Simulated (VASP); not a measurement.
Computed with PBE GGA, VASP's PBE PAW potentials (set 64) (plane waves; VASP).

VASP input:

File KPOINTS:
```
k-points along high-symmetry lines
15
Line-mode
Reciprocal
  0.000000   0.000000   0.000000 ! GAMMA
  0.000000   0.500000   0.000000 ! X

  0.000000   0.500000   0.000000 ! X
  0.500000   0.500000   0.000000 ! M

  0.500000   0.500000   0.000000 ! M
  0.000000   0.000000   0.000000 ! GAMMA

  0.000000   0.000000   0.000000 ! GAMMA
  0.500000   0.500000   0.500000 ! R

  0.500000   0.500000   0.500000 ! R
  0.000000   0.500000   0.000000 ! X

  0.500000   0.500000   0.500000 ! R
  0.500000   0.500000   0.000000 ! M
```

File POSCAR:
```
CaB6
1
    4.1477463204     0.0000000000     0.0000000000
    0.0000000000     4.1477463204     0.0000000000
   -0.0000000000     0.0000000000     4.1477463204
Ca B
1 6
Direct
  0.0000000000   0.0000000000   1.0000000000
  0.7982382735   0.5000000000   0.5000000000
  0.5000000000   0.2017617265   0.5000000000
  0.5000000000   0.7982382735   0.5000000000
  0.2017617265   0.5000000000   0.5000000000
  0.5000000000   0.5000000000   0.7982382735
  0.5000000000   0.5000000000   0.2017617265
```

### INCAR
```
SYSTEM = CaB6
PREC = Accurate
ENCUT = 520
EDIFF = 1E-7
NELM = 100
ALGO = Normal
LREAL = .FALSE.
LASPH = .TRUE.
ISMEAR = 0
SIGMA = 0.05
GGA = PE
LWAVE = .FALSE.
LCHARG = .FALSE.
LORBIT = 11
ICHARG = 11
```

POTCAR, in this order: Ca_sv B (PBE.64 set). Program: vasp_std. Read from the step before: CHGCAR.

Output of the run:

File OUTCAR:
```
 ion  position               nearest neighbor table
   1  0.000  0.000  0.000-
   2  0.798  0.500  0.500-   5 1.67   4 1.75   3 1.75   6 1.75   7 1.75
   3  0.500  0.202  0.500-   4 1.67   2 1.75   5 1.75   6 1.75   7 1.75
   4  0.500  0.798  0.500-   3 1.67   2 1.75   5 1.75   6 1.75   7 1.75
   5  0.202  0.500  0.500-   2 1.67   3 1.75   4 1.75   6 1.75   7 1.75
   6  0.500  0.500  0.798-   7 1.67   3 1.75   4 1.75   5 1.75   2 1.75
   7  0.500  0.500  0.202-   6 1.67   3 1.75   4 1.75   5 1.75   2 1.75
  LATTYP: Found a simple cubic cell.
 ALAT       =     4.1477463204
 Subroutine PRICEL returns:
 Original cell was already a primitive cell.
 Subroutine GETGRP returns: Found 48 space group operations
The static configuration has the point symmetry O_h .
The dynamic configuration has the point symmetry O_h .
 Subroutine INISYM returns: Found 48 space group operations
   k-points           NKPTS =     90   k-points in BZ     NKDIM =     90   number of bands    NBANDS=     18
   number of dos      NEDOS =    301   number of ions     NIONS =      7
   total plane-waves  NPLWV =  32768
   dimension x,y,z NGX =    32 NGY =   32 NGZ =   32
   dimension x,y,z NGXF=    64 NGYF=   64 NGZF=   64
   ions per type =               1   6
   PREC   = accura    normal or accurate (medium, high low for compatibility)
   ISTART =      0    job   : 0-new  1-cont  2-samecut
   ICHARG =     11    charge: 1-file 2-atom 10-const
   ISPIN  =      1    spin polarized calculation?
   LNONCOLLINEAR =      F non collinear calculations
   LSORBIT =      F    spin-orbit coupling
   INIWAV =      1    electr: 0-lowe 1-rand  2-diag
   ENCUT  =  520.0 eV  38.22 Ry    6.18 a.u.   7.71  7.71  7.71*2*pi/ulx,y,z
   NELM   =    100;   NELMIN=  2; NELMDL= -5     # of ELM steps
   EDIFF  = 0.1E-06   stopping-criterion for ELM
   LREAL  =      F    real-space projection
   NLSPLINE    = F    spline interpolate recip. space projectors
   LMAXMIX     =    2 max onsite mixed and CHGCAR
   VOSKOWN=      0    Vosko Wilk Nusair interpolation
   EDIFFG = 0.1E-05   stopping-criterion for IOM
   NSW    =      0    number of steps for IOM
   NBLOCK =      1;   KBLOCK =      1    inner block; outer block
   IBRION =     -1    ionic relax: 0-MD 1-quasi-New 2-CG
...
```

### OSZICAR
```
       N       E                     dE             d eps       ncg     rms          rms(c)
DAV:   1     0.151683735378E+03    0.15168E+03   -0.13567E+04  3240   0.146E+03
DAV:   2    -0.354763711204E+02   -0.18716E+03   -0.18314E+03  4192   0.325E+02
DAV:   3    -0.438467291000E+02   -0.83704E+01   -0.80070E+01  4676   0.607E+01
DAV:   4    -0.441391916269E+02   -0.29246E+00   -0.29178E+00  5512   0.915E+00
DAV:   5    -0.441419103907E+02   -0.27188E-02   -0.27114E-02  4834   0.793E-01
DAV:   6    -0.441419378158E+02   -0.27425E-04   -0.27420E-04  4762   0.797E-02
DAV:   7    -0.441419386518E+02   -0.83600E-06   -0.83542E-06  5060   0.110E-02
DAV:   8    -0.441419386689E+02   -0.17098E-07   -0.17527E-07  4368   0.164E-03
   1 F= -.44141939E+02 E0= -.44140669E+02  d E =-.253998E-02
```

### OUTCAR
```
 val. band max:        4.6529340043   @ k =   0.0000   0.4286   0.0000

 cond. band min:       4.6590258549   @ k =   0.0000   0.3929   0.0000



 k-point     1 :       0.0000    0.0000    0.0000
  band No.  band energies     occupation
      1     -36.5129      2.00000
      2     -17.4972      2.00000
      3     -17.4972      2.00000
      4     -17.4972      2.00000
      5      -9.7933      2.00000
      6      -2.2182      2.00000
      7      -1.9429      2.00000
      8      -1.9429      2.00000
      9      -1.9429      2.00000
     10      -0.6530      2.00000
     11      -0.6530      2.00000
     12       4.3205      2.00000
     13       4.3205      2.00000
     14       4.3205      2.00000
     15       7.4722      0.00000
     16       7.4722      0.00000
     17       7.4744      0.00000
     18       8.0163      0.00000

 k-point     2 :       0.0000    0.0357    0.0000
  band No.  band energies     occupation
      1     -36.5129      2.00000
      2     -17.4979      2.00000
      3     -17.4971      2.00000
      4     -17.4971      2.00000
      5      -9.7890      2.00000
      6      -2.3452      2.00000
      7      -1.9387      2.00000
      8      -1.9387      2.00000
      9      -1.8779      2.00000
     10      -0.6488      2.00000
     11      -0.5766      2.00000
     12       4.2787      2.00000
     13       4.2787      2.00000
     14       4.3246      2.00000
     15       7.2985      0.00000
     16       7.5188      0.00000
     17       7.5210      0.00000
     18       8.0256      0.00000

 k-point     3 :       0.0000    0.0714    0.0000
  band No.  band energies     occupation
      1     -36.5128      2.00000
      2     -17.5000      2.00000
      3     -17.4968      2.00000
      4     -17.4968      2.00000
      5      -9.7763      2.00000
      6      -2.5875      2.00000
      7      -1.9262      2.00000
      8      -1.9262      2.00000
      9      -1.7979      2.00000
     10      -0.6363      2.00000
...
```

The density is held fixed in this step, so its total energy and stress have no physical meaning.

The compound is CaB6 in the cab6 structure. It was relaxed first. PBE makes it a metal on this path: the "val. band max" and "cond. band min" in the log are only the levels just below and above the Fermi level, not the edges of a gap, as band 14 crosses the Fermi level between GAMMA and X.
